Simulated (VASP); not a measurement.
# ZrPbO3 (Pm-3m) in VASP: a series of runs

Runs on ZrPbO3. Level: PBEsol+D3(BJ). Tasks: single point, relaxation of cell and atoms.

All numbers are computed with VASP 6.6.1; they aren't measurements. Logs are shortened: lines on timing, memory, paths and dates and some standing lists are left out, and cuts for length are marked.

## Step 1: The cell of the first run

Symmetry: Pm-3m, No. 221, cubic system. Conventional cell: a = 4.118 Å, b = 4.118 Å, c = 4.118 Å, α = 90.00°, β = 90.00°, γ = 90.00°. Within 3.8 Å of Pb (site symmetry m-3m) lie 12 O at 2.91 Å and 8 Zr at 3.57 Å. Zr (site symmetry m-3m) has 6 O at 2.06 Å within 2.7 Å. Within 2.7 Å of O (site symmetry 4/mmm) lie 2 Zr at 2.06 Å.

## Step 2: Single point, PBEsol+D3(BJ)

INCAR

```
SYSTEM = ZrPbO3
PREC = Accurate
ENCUT = 600
EDIFF = 1E-6
ISMEAR = 0
SIGMA = 0.02
LREAL = .FALSE.
LASPH = .TRUE.
NELM = 120
ALGO = Normal
ISIF = 2
LWAVE = .FALSE.
LCHARG = .FALSE.
GGA = PS
IVDW = 12
NBANDS = 30
GGA_COMPAT = .FALSE.
```

KPOINTS

```
regular mesh
0
G
  8 8 8
  0 0 0
```

POSCAR

```
ZrPbO3
1.0
    4.1181215122      0.0000000000      0.0000000000
    0.0000000000      4.1181215122      0.0000000000
    0.0000000000      0.0000000000      4.1181215122
Pb Zr O
1 1 3
Direct
    0.0000000000      0.0000000000      0.0000000000
    0.5000000000      0.5000000000      0.5000000000
    0.5000000000      0.5000000000      0.0000000000
    0.0000000000      0.5000000000      0.5000000000
    0.5000000000      0.0000000000      0.5000000000
```

Potentials or basis: VASP PAW PBE potentials, release 64 (Pb_d, Zr_sv, O).

Command:

```bash
> cat potpaw_PBE.64/Pb_d/POTCAR potpaw_PBE.64/Zr_sv/POTCAR potpaw_PBE.64/O/POTCAR > POTCAR
> mpirun -np 1 vasp_std > vasp.out
```

OUTCAR:

```text
SYSTEM = ZrPbO3
   PREC = Accurate
   ENCUT = 600
   EDIFF = 1E-6
   ISMEAR = 0
   LREAL = .FALSE.
   LASPH = .TRUE.
   NELM = 120
   ISIF = 2
   GGA = PS
   IVDW = 12
 IVDW          = 12

 ion  position               nearest neighbor table
   1  0.000  0.000  0.000-   3 2.91   4 2.91   5 2.91   4 2.91   5 2.91   3 2.91   4 2.91   4 2.91
                             3 2.91   5 2.91   5 2.91   3 2.91   2 3.57   2 3.57   2 3.57   2 3.57
   2  0.500  0.500  0.500-   3 2.06   4 2.06   5 2.06   3 2.06   5 2.06   4 2.06   1 3.57   1 3.57
                             1 3.57   1 3.57   1 3.57   1 3.57   1 3.57   1 3.57
   3  0.500  0.500  0.000-   2 2.06   2 2.06   1 2.91   1 2.91   1 2.91   1 2.91
   4  0.000  0.500  0.500-   2 2.06   2 2.06   1 2.91   1 2.91   1 2.91   1 2.91
   5  0.500  0.000  0.500-   2 2.06   2 2.06   1 2.91   1 2.91   1 2.91   1 2.91

  LATTYP: Found a simple cubic cell.
 ALAT       =     4.1181215122

  Lattice vectors:

 A1 = (   4.1181215122,   0.0000000000,   0.0000000000)
 A2 = (   0.0000000000,   4.1181215122,   0.0000000000)
 A3 = (   0.0000000000,   0.0000000000,   4.1181215122)

Analysis of symmetry for initial positions (statically):
=====================================================================
 Subroutine PRICEL returns:
 Original cell was already a primitive cell.

 Routine SETGRP: Setting up the symmetry group for a
 simple cubic supercell.

 Subroutine GETGRP returns: Found 48 space group operations
 (whereof 48 operations were pure point group operations)
 out of a pool of 48 trial point group operations.

The static configuration has the point symmetry O_h .

Analysis of symmetry for dynamics (positions and initial velocities):
=====================================================================
 Subroutine PRICEL returns:
 Original cell was already a primitive cell.

 Routine SETGRP: Setting up the symmetry group for a
 simple cubic supercell.

 Subroutine GETGRP returns: Found 48 space group operations
 (whereof 48 operations were pure point group operations)
 out of a pool of 48 trial point group operations.

The dynamic configuration has the point symmetry O_h .

 Subroutine INISYM returns: Found 48 space group operations
 (whereof 48 operations are pure point group operations),
 and found     1 'primitive' translations

----------------------------------------------------------------------------------------

                                     Primitive cell

  volume of cell :      69.8389

  direct lattice vectors                    reciprocal lattice vectors
     4.118121512  0.000000000  0.000000000     0.242829163  0.000000000  0.000000000
     0.000000000  4.118121512  0.000000000     0.000000000  0.242829163  0.000000000
     0.000000000  0.000000000  4.118121512     0.000000000  0.000000000  0.242829163

  length of vectors
     4.118121512  4.118121512  4.118121512     0.242829163  0.242829163  0.242829163

  position of ions in fractional coordinates (direct lattice)
     0.000000000  0.000000000  0.000000000
     0.500000000  0.500000000  0.500000000
     0.500000000  0.500000000  0.000000000
     0.000000000  0.500000000  0.500000000
     0.500000000  0.000000000  0.500000000

  ion indices of the primitive-cell ions
   primitive index   ion index
                 1           1
                 2           2
                 3           3
                 4           4
                 5           5

----------------------------------------------------------------------------------------

 KPOINTS: regular mesh

Automatic generation of k-mesh.
 Grid dimensions read from file:
 generate k-points for:    8    8    8

 Generating k-lattice:

  Cartesian coordinates                     Fractional coordinates (reciprocal lattice)
     0.030353645  0.000000000  0.000000000     0.125000000  0.000000000  0.000000000
     0.000000000  0.030353645  0.000000000     0.000000000  0.125000000  0.000000000
     0.000000000  0.000000000  0.030353645     0.000000000  0.000000000  0.125000000

  Length of vectors
     0.030353645  0.030353645  0.030353645

  Shift w.r.t. Gamma in fractional coordinates (k-lattice)
     0.000000000  0.000000000  0.000000000

 Subroutine IBZKPT returns following result:
 ===========================================

 Found     35 irreducible k-points:

 Following reciprocal coordinates:
            Coordinates               Weight
  0.000000  0.000000  0.000000      1.000000
  0.125000  0.000000  0.000000      6.000000
  0.250000  0.000000  0.000000      6.000000
  0.375000  0.000000  0.000000      6.000000
  0.500000  0.000000  0.000000      3.000000
  0.125000  0.125000  0.000000     12.000000
[... 16 lines left out ...]
  0.375000  0.375000  0.125000     24.000000
  0.500000  0.375000  0.125000     24.000000
 [... further k-points ...]
   k-points           NKPTS =     35   k-points in BZ     NKDIM =     35   number of bands    NBANDS=     30
   number of dos      NEDOS =    301   number of ions     NIONS =      5
   total plane-waves  NPLWV =  46656
   dimension x,y,z NGX =    36 NGY =   36 NGZ =   36
   dimension x,y,z NGXF=    72 NGYF=   72 NGZF=   72
   ions per type =               1   1   3
   NGX,Y,Z   is equivalent  to a cutoff of  14.53, 14.53, 14.53 a.u.
   NGXF,Y,Z  is equivalent  to a cutoff of  29.07, 29.07, 29.07 a.u.
 SYSTEM =  ZrPbO3
   PREC   = accura    normal or accurate (medium, high low for compatibility)
   ISTART =      0    job   : 0-new  1-cont  2-samecut
   ICHARG =      2    charge: 1-file 2-atom 10-const
   ISPIN  =      1    spin polarized calculation?
   LNONCOLLINEAR =      F non collinear calculations
   LSORBIT =      F    spin-orbit coupling
   LASPH  =      T    aspherical Exc in radial PAW
   ENCUT  =  600.0 eV  44.10 Ry    6.64 a.u.   8.22  8.22  8.22*2*pi/ulx,y,z
   NELM   =    120;   NELMIN=  2; NELMDL= -5     # of ELM steps
   EDIFF  = 0.1E-05   stopping-criterion for ELM
   LREAL  =      F    real-space projection
   EDIFFG = 0.1E-04   stopping-criterion for IOM
   NSW    =      0    number of steps for IOM
   IBRION =     -1    ionic relax: 0-MD 1-quasi-New 2-CG
   NFREE  =      0    steps in history (QN), initial steepest desc. (CG)
   ISIF   =      2    stress and relaxation
   ISYM   =      2    0-nonsym 1-usesym 2-fastsym
   POTIM  = 0.5000    time-step for ionic-motion
   TEBEG  =    0.0;   TEEND  =   0.0 temperature during run
   PSTRESS=    0.0 pullay stress
   NELECT =      44.0000    total number of electrons
   NUPDOWN=      -1.0000    fix difference up-down
   EMIN   =  10.00;   EMAX   =-10.00  energy-range for DOS
   EFERMI =   0.00;   METHOD = LEGACY
   ISMEAR =     0;   SIGMA  =   0.02  broadening in eV -4-tet -1-fermi 0-gaus
   EFERMI_NEDOS =   21; number of points for ismear=-14 and -15
   IALGO  =     38    algorithm
   IMIX   =      4    mixing-type and parameters
     AMIX     =   0.40;   BMIX     =  1.00
     AMIX_MAG =   1.60;   BMIX_MAG =  1.00
  volume/ion in A,a.u.               =      13.97        94.26
  Fermi-wavevector in a.u.,A,eV,Ry     =   1.403438  2.652113 26.798555  1.969638
  Thomas-Fermi vector in A             =   2.526100
   LORBIT       =      0    0 simple, 1 ext, 2 COOP (PROOUT), +10 PAW based schemes
   GGA     = PS    functional components
   LHFCALC =     F    Hartree Fock is set to
   AEXX    =    0.0000 exact exchange contribution
   IVDW    =    12    specifies the selected vdW correction
   LEPSILON=     F    determine dielectric tensor
   LRPA    =     F    only Hartree local field effects (RPA)
 non-spin polarized calculation
 Gauss-broadening in eV      SIGMA  =   0.02
  energy-cutoff  :      600.00
  volume of cell :       69.84
 maximum number of plane-waves:      2360
 NGX is ok and might be reduce to    36
   NGX = 17   NGY = 17   NGZ = 17

 number of electron      43.9999989 magnetization

 Free energy of the ion-electron system (eV)
  ---------------------------------------------------
  ext. energy  EPLUGINS =         0.00000000
  ---------------------------------------------------
  free energy    TOTEN  =       -41.08800604 eV

  energy without entropy =      -41.08800604  energy(sigma->0) =      -41.08800604

 E-fermi :   5.6655     XC(G=0): -11.3676

 val. band max:        5.5850743054   @ k =   0.5000   0.0000   0.0000
 cond. band min:       7.9463148920   @ k =   0.5000   0.0000   0.0000
 fundamental gap:      2.3612405867
 Fermi energy:         5.6654937941

 k-point     1 :       0.0000    0.0000    0.0000
  band No.  band energies     occupation
      1     -41.0749      2.00000
      2     -19.3443      2.00000
      3     -19.3443      2.00000
      4     -19.3443      2.00000
      5     -11.2252      2.00000
      6     -10.7926      2.00000
[... 22 lines left out ...]
     29      13.4038      0.00000
     30      13.4038      0.00000

 k-point     2 :       0.1250    0.0000    0.0000
  band No.  band energies     occupation
      1     -41.0742      2.00000
      2     -19.3951      2.00000
      3     -19.3432      2.00000
      4     -19.3432      2.00000
      5     -11.1513      2.00000
      6     -10.7695      2.00000
[... 22 lines left out ...]
     29      13.4348      0.00000
     30      13.9890      0.00000

 k-point     3 :       0.2500    0.0000    0.0000
  band No.  band energies     occupation
      1     -41.0726      2.00000
      2     -19.5129      2.00000
      3     -19.3404      2.00000
      4     -19.3404      2.00000
      5     -11.0331      2.00000
      6     -10.7074      2.00000
[... 22 lines left out ...]
     29      13.4920      0.00000
     30      15.0817      0.00000

 k-point     4 :       0.3750    0.0000    0.0000
  band No.  band energies     occupation
      1     -41.0710      2.00000
      2     -19.6248      2.00000
      3     -19.3377      2.00000
      4     -19.3377      2.00000
      5     -10.9530      2.00000
      6     -10.6320      2.00000
[... 22 lines left out ...]
     29      13.5323      0.00000
     30      15.8858      0.00000

 k-point     5 :       0.5000    0.0000    0.0000
  band No.  band energies     occupation
      1     -41.0703      2.00000
      2     -19.6695      2.00000
      3     -19.3366      2.00000
      4     -19.3366      2.00000
      5     -10.9240      2.00000
      6     -10.5941      2.00000
[... 22 lines left out ...]
     29      13.5456      0.00000
     30      16.1477      0.00000
[... 526 lines left out ...]
     29      14.9101      0.00000
     30      16.8693      0.00000

 k-point    22 :       0.5000    0.2500    0.1250
  band No.  band energies     occupation
      1     -41.0674      2.00000
      2     -19.6615      2.00000
      3     -19.5011      2.00000
      4     -19.3820      2.00000
      5     -10.7630      2.00000
      6     -10.2670      2.00000
[... 22 lines left out ...]
     29      14.9061      0.00000
     30      17.1489      0.00000

 k-point    23 :       0.3750    0.3750    0.1250
  band No.  band energies     occupation
      1     -41.0665      2.00000
      2     -19.6138      2.00000
      3     -19.6122      2.00000
      4     -19.3802      2.00000
      5     -10.8031      2.00000
      6     -10.1183      2.00000
[... 22 lines left out ...]
     29      15.0597      0.00000
     30      17.7229      0.00000

 k-point    24 :       0.5000    0.3750    0.1250
  band No.  band energies     occupation
      1     -41.0658      2.00000
      2     -19.6572      2.00000
      3     -19.6113      2.00000
      4     -19.3789      2.00000
      5     -10.8227      2.00000
      6     -10.1121      2.00000
[... 22 lines left out ...]
     29      15.0417      0.00000
     30      17.7235      0.00000

 [... further k-points ...]

------------------------ aborting loop because EDIFF is reached ----------------------------------------

 Edisp (eV)   -1.22323

 E8    (eV) :    -0.8245

  FORCE on cell =-STRESS in cart. coord.  units (eV):
  Direction    XX          YY          ZZ          XY          YZ          ZX
  --------------------------------------------------------------------------------------
  -------------------------------------------------------------------------------------
  Total       0.06026     0.06026     0.06026    -0.00000    -0.00000     0.00000
  in kB       1.38234     1.38234     1.38234    -0.00000    -0.00000     0.00000
  external pressure =        1.38 kB  Pullay stress =        0.00 kB

 VOLUME and BASIS-vectors are now :
 -----------------------------------------------------------------------------
  energy-cutoff  :      600.00
  volume of cell :       69.84
      direct lattice vectors                 reciprocal lattice vectors
     4.118121512  0.000000000  0.000000000     0.242829163  0.000000000  0.000000000
     0.000000000  4.118121512  0.000000000     0.000000000  0.242829163  0.000000000
     0.000000000  0.000000000  4.118121512     0.000000000  0.000000000  0.242829163

 POSITION                                       TOTAL-FORCE (eV/Angst)
 -----------------------------------------------------------------------------------
      0.00000      0.00000      0.00000         0.000000      0.000000      0.000000
      2.05906      2.05906      2.05906         0.000000      0.000000      0.000000
      2.05906      2.05906      0.00000         0.000000      0.000000      0.000000
      0.00000      2.05906      2.05906         0.000000      0.000000      0.000000
      2.05906      0.00000      2.05906         0.000000      0.000000      0.000000
 -----------------------------------------------------------------------------------
    total drift:                                0.000000      0.000000      0.000000

  FREE ENERGIE OF THE ION-ELECTRON SYSTEM (eV)
  ---------------------------------------------------
  free  energy   TOTEN  =       -42.3112339088 eV

  energy  without entropy=      -42.3112339088  energy(sigma->0) =      -42.31123391
```

Run time: 1.9 min. Hardware: 1 thread of Intel Xeon 8259CL, shared host; peak memory 0.27 GiB.

Results:

```
Free energy                : -42.3112 eV
Pressure                   : 0.1 GPa
Band gap on the k mesh     : 2.36 eV
Dispersion energy per atom : -0.245 eV
```

Caveat: the PAW data sets were made with another functional, which shifts forces and pressure a little; spin-orbit coupling is left out, which moves the levels of the heavy elements. A k mesh can miss the band edges.

## Step 3: Single point, PBEsol+D3(BJ)

INCAR

```
ALGO     = Normal         # electronic algorithm
EDIFF    = 1E-6           # SCF threshold, eV
ENCUT    = 600            # plane-wave cutoff, eV
GGA      = PS             # functional
GGA_COMPAT= False        
ISIF     = 2              # what is computed and relaxed
ISMEAR   = 0              # smearing method
IVDW     = 12             # dispersion correction
LASPH    = True           # aspherical terms in the spheres
LCHARG   = False          # write CHGCAR
LREAL    = False          # projectors in reciprocal space
LWAVE    = False          # write WAVECAR
NBANDS   = 30             # bands
NELM     = 120            # most SCF steps
PREC     = Accurate       # precision mode
SIGMA    = 0.02           # smearing width, eV
```

KPOINTS

```
k-points
0
Gamma
  8 8 8
```

POSCAR is that of step 2.

Potentials or basis: VASP PAW PBE potentials, release 64 (Pb_d, Zr_sv, O).

Command:

```bash
> cat potpaw_PBE.64/Pb_d/POTCAR potpaw_PBE.64/Zr_sv/POTCAR potpaw_PBE.64/O/POTCAR > POTCAR
> mpirun -np 1 vasp_std > vasp.out
```

Wall time 2 min (1 thread of Intel Xeon 8259CL, shared host); peak memory 0.27 GiB.

The run converged. Its results:

- Free energy: -42.3112 eV
- Pressure: 0.1 GPa
- Band gap on the k mesh: 2.36 eV
- Dispersion energy per atom: -0.245 eV

Levels at points of the mesh, in eV from the valence-band top:
```
           k point  band 19  band 20  band 21  band 22  band 23  band 24  band 25  band 26
(0.00, 0.00, 0.00)    -1.08    -0.38    -0.38    -0.38     3.72     3.72     3.72     6.59
(0.50, 0.00, 0.00)    -1.33    -0.43    -0.43     0.00     2.36     3.76     5.17     5.17
(0.50, 0.50, 0.00)    -2.17    -1.59    -0.73    -0.02     4.35     4.51     4.51     6.03
(0.50, 0.50, 0.50)    -3.57    -0.05    -0.05    -0.05     5.77     5.77     5.77     7.42
```

Caveat: the PAW data sets were made with another functional, which shifts forces and pressure a little; spin-orbit coupling is left out, which moves the levels of the heavy elements.

(Continued in part 2 of 2.)
